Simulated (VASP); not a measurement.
Level of theory: PBEsol GGA, VASP's PBE PAW potentials (set 64) (plane waves; VASP).

VASP ran on this input.

INCAR:
```
! general
SYSTEM  = HfGe2
PREC    = Accurate
ENCUT   = 300
LREAL   = F
LASPH   = T

! electronic loop
EDIFF   = 1E-6
NELM    = 100
ALGO    = Normal
LMAXMIX = 6

! smearing
ISMEAR  = -1
SIGMA   = 0.1

! functional
GGA     = PS

! ions
ISIF    = 2

! output
LWAVE   = F
LCHARG  = F
```

File KPOINTS:
```
Automatic mesh
0
Gamma
4 4 4
0 0 0
```

### POSCAR
```
HfGe2
1
    1.8930500000    -7.4878400000     0.0000000000
    1.8930500000     7.4878400000     0.0000000000
    0.0000000000     0.0000000000     3.7528000000
Hf Ge
2 4
Direct
  0.1015760000   0.8891450000   0.2548130000
  0.8859520000   0.0978980000   0.7552060000
  0.4418540000   0.5623230000   0.2458500000
  0.5531930000   0.4356080000   0.7365620000
  0.2559300000   0.7525560000   0.7505780000
  0.7614950000   0.2624700000   0.2569910000
```

POTCAR, in this order: Hf_pv Ge_d (PBE.64 set). Program: vasp_std.

The resulting files:

OSZICAR:
```
       N       E                     dE             d eps       ncg     rms          rms(c)
DAV:   1     0.625885216942E+03    0.62589E+03   -0.27675E+04  3967   0.314E+03
DAV:   2     0.598485029170E+02   -0.56604E+03   -0.55255E+03  3240   0.708E+02
DAV:   3    -0.406012962962E+02   -0.10045E+03   -0.98613E+02  3665   0.189E+02
DAV:   4    -0.454749525044E+02   -0.48737E+01   -0.48220E+01  3936   0.466E+01
DAV:   5    -0.455757976436E+02   -0.10085E+00   -0.10062E+00  3902   0.685E+00    0.578E+01
DAV:   6    -0.441972714533E+02    0.13785E+01   -0.38723E+00  4262   0.658E+00    0.359E+01
DAV:   7    -0.440697931201E+02    0.12748E+00   -0.16343E+00  3926   0.859E+00    0.381E+00
DAV:   8    -0.440245868602E+02    0.45206E-01   -0.27627E-01  4157   0.412E+00    0.181E+00
DAV:   9    -0.440213525696E+02    0.32343E-02   -0.72754E-02  3862   0.219E+00    0.556E-01
DAV:  10    -0.440204414027E+02    0.91117E-03   -0.11368E-02  4064   0.138E+00    0.252E-01
DAV:  11    -0.440204712640E+02   -0.29861E-04   -0.13756E-03  3944   0.732E-01    0.103E-01
DAV:  12    -0.440204650999E+02    0.61640E-05   -0.37111E-04  4064   0.249E-01    0.558E-02
DAV:  13    -0.440204611505E+02    0.39494E-05   -0.67726E-05  3976   0.858E-02    0.170E-02
DAV:  14    -0.440204611408E+02    0.97498E-08   -0.11299E-05  3904   0.648E-02    0.668E-03
DAV:  15    -0.440204610986E+02    0.42215E-07   -0.22504E-06  2985   0.481E-02
   1 F= -.44020461E+02 E0= -.43981934E+02  d E =-.770537E-01
```

### OUTCAR
```
------------------------ aborting loop because EDIFF is reached ----------------------------------------
  FORCE on cell =-STRESS in cart. coord.  units (eV):
  Direction    XX          YY          ZZ          XY          YZ          ZX
  --------------------------------------------------------------------------------------
  Total       -0.7948753     -4.0071094     -1.0860855      0.1899730      0.0166337     -0.0102358
  in kB      -11.9703133    -60.3445043    -16.3557535      2.8608720      0.2504922     -0.1541442
  external PRESSURE =     -29.5568570 kB  Pullay stress =       0.0000000 kB
  volume of cell :      106.39
      direct lattice vectors                 reciprocal lattice vectors
     1.893050000 -7.487840000  0.000000000     0.264124033 -0.066774931  0.000000000
     1.893050000  7.487840000  0.000000000     0.264124033  0.066774931  0.000000000
     0.000000000  0.000000000  3.752800000     0.000000000  0.000000000  0.266467704
  FREE ENERGIE OF THE ION-ELECTRON SYSTEM (eV)
  ---------------------------------------------------
  free  energy   TOTEN  =       -44.0204610986 eV

  energy  without entropy=      -43.9434073916  energy(sigma->0) =      -43.98193425
```
(Selected blocks of OUTCAR.)

At this cut-off the stress carries a Pulay error, which pulls relaxed volumes low.

The structure comes from a computed database's HfGe2 entry; how it stands against other phases isn't given here. The cell was not relaxed at this level, atoms are displaced from their ideal sites. The k-mesh is coarse (spacing up to 0.43 per Å, 2π included), so the numbers may not be converged in it.
